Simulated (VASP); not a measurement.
Method: PBEsol GGA, VASP's PBE PAW potentials (set 64) (plane waves; VASP).

Gaps are without spin-orbit coupling.

**Question.** Order these relaxed crystals by band gap, smallest first: ZnCdSe2, P-4m2 (115); ZrO2, P2_1/c (14); CdI2, P-3m1 (164); HfSiO4, I4_1/amd (141).

**Answer.** ZnCdSe2, P-4m2 (115) (0.73 eV), CdI2, P-3m1 (164) (2.30 eV), ZrO2, P2_1/c (14) (3.58 eV), HfSiO4, I4_1/amd (141) (5.38 eV)
